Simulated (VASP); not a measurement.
A convergence study with VASP on Ni2H (atoms displaced from the space group 156 structure): a few settings are varied, all else stays as given below, so the limit is that of these other settings. The cell's lengths are 1 % over those of the tabulated start and one atom is moved, so it is off equilibrium.

```
Ni2H
1.0
    2.49574     0.00000     0.00000
   -1.24787     2.16138     0.00000
    0.00000     0.00000     4.15076
Ni H
2 1
Direct
  0.00000   0.00000   0.28870
  0.33333   0.66667   0.77057
  0.69095   0.33333   0.02474
```

Calculation: PBEsol GGA, VASP's PBE PAW potentials (set 64) (plane waves; VASP). The last row used: LREAL = Auto, 600 eV cut-off, 12×12×6 Γ-centred mesh, first-order Methfessel-Paxton smearing of 0.10 eV, potentials Ni H.

| setting | E (eV/atom) | pressure (GPa) | largest force (eV/Å) | moment (μB) | plane waves |
|---|---|---|---|---|---|
| ENCUT = 300, LREAL = .FALSE., PREC = Normal | (withheld) | (withheld) | 0.155 | 0.258 | 276 |
| ENCUT = 400, LREAL = .FALSE., PREC = Normal | -5.2457 | 2.95 | 0.147 | 0.247 | 417 |
| ENCUT = 500, LREAL = .FALSE., PREC = Normal | -5.2459 | 3.81 | 0.148 | 0.244 | 592 |
| ENCUT = 600, LREAL = .FALSE., PREC = Normal | -5.2460 | 3.79 | 0.148 | 0.244 | 768 |
| ENCUT = 300, LREAL = .FALSE., PREC = Accurate | (withheld) | (withheld) | 0.155 | 0.258 | 276 |
| ENCUT = 400, LREAL = .FALSE., PREC = Accurate | -5.2458 | 2.97 | 0.147 | 0.247 | 417 |
| ENCUT = 500, LREAL = .FALSE., PREC = Accurate | -5.2459 | 3.81 | 0.148 | 0.244 | 592 |
| ENCUT = 600, LREAL = .FALSE., PREC = Accurate | -5.2460 | 3.79 | 0.147 | 0.244 | 768 |
| ENCUT = 300, LREAL = Auto, PREC = Normal | -5.2493 | 2.71 | 0.155 | 0.258 | 276 |
| ENCUT = 400, LREAL = Auto, PREC = Normal | -5.2461 | 3.09 | 0.150 | 0.246 | 417 |
| ENCUT = 500, LREAL = Auto, PREC = Normal | -5.2457 | 3.77 | 0.148 | 0.244 | 592 |
| ENCUT = 600, LREAL = Auto, PREC = Normal | -5.2466 | 3.78 | 0.148 | 0.244 | 768 |
| ENCUT = 300, LREAL = Auto, PREC = Accurate | -5.2499 | 2.79 | 0.155 | 0.258 | 276 |
| ENCUT = 400, LREAL = Auto, PREC = Accurate | -5.2459 | 3.02 | 0.147 | 0.247 | 417 |
| ENCUT = 500, LREAL = Auto, PREC = Accurate | -5.2459 | 3.82 | 0.148 | 0.244 | 592 |
| ENCUT = 600, LREAL = Auto, PREC = Accurate | -5.2463 | 3.79 | 0.146 | 0.244 | 768 |

Fill in the missing entries.

- ENCUT = 300, LREAL = .FALSE., PREC = Accurate, E (eV/atom): -5.2498
- ENCUT = 300, LREAL = .FALSE., PREC = Accurate, pressure (GPa): 2.80
- ENCUT = 300, LREAL = .FALSE., PREC = Normal, E (eV/atom): -5.2496
- ENCUT = 300, LREAL = .FALSE., PREC = Normal, pressure (GPa): 2.77

Left out are rungs that failed or repeat a setting and relaxations that didn't move; long series are thinned to 24 rows.

The structure comes from a computed database's Ni2H entry (space group no. 156); how it stands against other phases isn't given here. The cell was not relaxed at this level, it is distorted from the ideal structure. The spin order is the one that the start imposed; others were not tried in this run.
